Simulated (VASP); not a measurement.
VASP runs on VAs (space group Pnma) share one base input (LDA (Ceperley-Alder, Perdew-Zunger), plane waves, VASP's LDA PAW potentials (set 64)) and change the settings named in each case.

INCAR:
```
# general
SYSTEM   =  VAs
PREC     =  Accurate
ENCUT    =  300
LREAL    =  .FALSE.
LASPH    =  .TRUE.

# electronic loop
EDIFF    =  1E-6
NELM     =  100
ALGO     =  Normal
LMAXMIX  =  4

# smearing
ISMEAR   =  -1
SIGMA    =  0.136

# ions
ISIF     =  2

# output
LWAVE    =  .FALSE.
LCHARG   =  .FALSE.
```

**POSCAR**
```
VAs
1
    5.8432700000     0.0000000000     0.0000000000
    0.0000000000     3.3617100000     0.0000000000
    0.0000000000     0.0000000000     6.1883100000
V As
4 4
Direct
  0.0053500000   0.2500000000   0.8189000000
  0.9946500000   0.7500000000   0.1811000000
  0.4946500000   0.7500000000   0.3189000000
  0.5053500000   0.2500000000   0.6811000000
  0.1940500000   0.2500000000   0.4229600000
  0.8059500000   0.7500000000   0.5770400000
  0.3059500000   0.7500000000   0.9229600000
  0.6940500000   0.2500000000   0.0770400000
```

KPOINTS:
```
Regular mesh
0
gamma
3 5 3
0 0 0
```

POTCAR, in this order: V_sv As (LDA.64 set). Program: vasp_std.

```tsv
change	E(σ→0) (eV/atom)	pressure (GPa)	largest force (eV/Å)	−TS (eV)
base run	-8.2199	-7.42	0.181	-0.3443
GGA = PS, POTCAR V_sv As (PBE.64 set)	-7.9191	-3.68	0.198	-0.3406
GGA_COMPAT = .FALSE., LNONCOLLINEAR = .TRUE., LSORBIT = .TRUE., MAGMOM = 0.0 0.0 0.0 0.0 0.0 0.0 0.0 0.0 0.0 0.0 0.0 0.0 0.0 0.0 0.0 0.0 0.0 0.0 0.0 0.0 0.0 0.0 0.0 0.0, program vasp_ncl	-8.2310	-7.43	0.181	-0.3439
KPOINTS 2×4×2 Γ-centred mesh	-8.2084	-7.21	0.203	-0.3965
```
 Energies of different potentials or functionals have different zeros.  At 300 eV the pressure can carry a Pulay error.

Left out are runs that ran out of time, are held back, or changed the cell or the kind of run, fixed moments of cells without a moment, rows past the twelfth, gaps on odd meshes, pressures of charged cells and columns that move by less than the noise.

The structure comes from a computed database's VAs entry; how it stands against other phases isn't given here. The cell was not relaxed at this level, forces remain on its atoms.
